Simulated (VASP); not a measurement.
Computed with LDA (Ceperley-Alder, Perdew-Zunger), VASP's LDA PAW potentials (set 64) (plane waves; VASP).

VASP input:

INCAR:
```
! general
SYSTEM  =SiC
PREC    =Accurate
ENCUT   =520
LREAL   =.FALSE.
LASPH   =.TRUE.

! electronic loop
EDIFF   =1E-8
NELM    =100
ALGO    =Normal

! smearing
ISMEAR  =0
SIGMA   =0.01

! output
LWAVE   =.FALSE.
LCHARG  =.FALSE.

! other
LEPSILON=.TRUE.
```

**KPOINTS**
```
Automatic mesh
0
Gamma
10 10 10
0 0 0
```

File POSCAR:
```
SiC
1
    0.0000000000     2.2082632464     2.2082632464
    2.2082632464     0.0000000000     2.2082632464
    2.2082632464     2.2082632464     0.0000000000
Si C
1 1
Direct
  0.0000000000   0.0000000000   0.0000000000
  0.2500000000   0.2500000000   0.2500000000
```

POTCAR, in this order: Si C (LDA.64 set). Program: vasp_std.

The resulting files:

OUTCAR:
```
 ion  position               nearest neighbor table
   1  0.000  0.000  0.000-   2 1.91   2 1.91   2 1.91   2 1.91
   2  0.250  0.250  0.250-   1 1.91   1 1.91   1 1.91   1 1.91
  LATTYP: Found a face centered cubic cell.
 ALAT       =     4.4165264928
 Subroutine PRICEL returns:
 Original cell was already a primitive cell.
 Subroutine GETGRP returns: Found 24 space group operations
The static configuration has the point symmetry T_d .
The dynamic configuration has the point symmetry T_d .
 Subroutine INISYM returns: Found 24 space group operations
 Subroutine IBZKPT returns following result:
 Found     47 irreducible k-points:

 Following reciprocal coordinates:
            Coordinates               Weight
  0.000000  0.000000  0.000000      1.000000
  0.100000  0.000000  0.000000      8.000000
  0.200000  0.000000  0.000000      8.000000
  0.300000  0.000000  0.000000      8.000000
  0.400000  0.000000  0.000000      8.000000
  0.500000  0.000000  0.000000      4.000000
  0.100000  0.100000  0.000000      6.000000
  0.200000  0.100000  0.000000     24.000000
  0.300000  0.100000  0.000000     24.000000
...
```

### OUTCAR
```


 HEAD OF MICROSCOPIC STATIC DIELECTRIC TENSOR (INDEPENDENT PARTICLE, excluding Hartree and local field effects)
 ------------------------------------------------------
           7.467993     0.000000     0.000000
           0.000000     7.467993     0.000000
          -0.000000     0.000000     7.467993
 ------------------------------------------------------

 MACROSCOPIC STATIC DIELECTRIC TENSOR (including local field effects in DFT)
 ------------------------------------------------------
           7.136863     0.000000    -0.000000
           0.000000     7.136863     0.000000
           0.000000     0.000000     7.136863
 ------------------------------------------------------

 PIEZOELECTRIC TENSOR (including local field effects)  for field in x, y, z        (e  Angst)
          XX          YY          ZZ          XY          YZ          ZX
  --------------------------------------------------------------------------------
  x     0.00000    -0.00000    -0.00000     0.00000    -1.29248     0.00000
  y    -0.00000     0.00000     0.00000    -0.00000     0.00000    -1.29248
  z     0.00000    -0.00000     0.00000    -1.29248    -0.00000     0.00000

 PIEZOELECTRIC TENSOR (including local field effects)  for field in x, y, z        (C/m^2)
          XX          YY          ZZ          XY          YZ          ZX
  --------------------------------------------------------------------------------
  x     0.00000    -0.00000    -0.00000     0.00000    -0.96151     0.00000
  y    -0.00000     0.00000     0.00000    -0.00000     0.00000    -0.96151
  z     0.00000    -0.00000     0.00000    -0.96151    -0.00000     0.00000

 BORN EFFECTIVE CHARGES (including local field effects) (in |e|, cummulative output)
 ---------------------------------------------------------------------------------
 ion    1
    1     2.67142     0.00000    -0.00000
    2     0.00000     2.67142     0.00000
    3    -0.00000     0.00000     2.67142
 ion    2
    1    -2.67142     0.00000     0.00000
    2    -0.00000    -2.67142    -0.00000
    3     0.00000    -0.00000    -2.67142
```
(Selected blocks of OUTCAR.)

**OUTCAR**
```
 val. band max:        7.6128238948   @ k =   0.0000   0.0000   0.0000

 cond. band min:       8.9501191081   @ k =   0.5000   0.5000   0.0000


 Fermi energy:         7.6530994319

 k-point     1 :       0.0000    0.0000    0.0000
  band No.  band energies     occupation
      1      -7.3935      2.00000
      2       7.6128      2.00000
      3       7.6128      2.00000
      4       7.6128      2.00000
      5      13.4349      0.00000
      6      14.5368      0.00000
      7      14.5368      0.00000
      8      14.5368      0.00000

 k-point     2 :       0.1000    0.0000    0.0000
  band No.  band energies     occupation
      1      -7.2036      2.00000
      2       6.6191      2.00000
      3       7.4794      2.00000
      4       7.4794      2.00000
      5      13.7064      0.00000
      6      14.7734      0.00000
      7      14.7734      0.00000
      8      14.7808      0.00000

 k-point     3 :       0.2000    0.0000    0.0000
  band No.  band energies     occupation
      1      -6.6422      2.00000
      2       4.5459      2.00000
      3       7.1741      2.00000
      4       7.1741      2.00000
      5      13.4208      0.00000
      6      15.1407      0.00000
      7      15.1407      0.00000
      8      15.9432      0.00000

 k-point     4 :       0.3000    0.0000    0.0000
  band No.  band energies     occupation
      1      -5.7436      2.00000
      2       2.2913      2.00000
      3       6.8606      2.00000
      4       6.8606      2.00000
      5      13.0093      0.00000
      6      15.0614      0.00000
      7      15.0614      0.00000
      8      16.9334      0.00000

 k-point     5 :       0.4000    0.0000    0.0000
  band No.  band energies     occupation
      1      -4.6310      2.00000
      2       0.2901      2.00000
      3       6.6439      2.00000
      4       6.6439      2.00000
      5      12.7368      0.00000
      6      14.7335      0.00000
      7      14.7335      0.00000
...
```

The compound is SiC in the zinc blende structure. This cell is one point of a volume scan, at 1.06 of the reference volume.
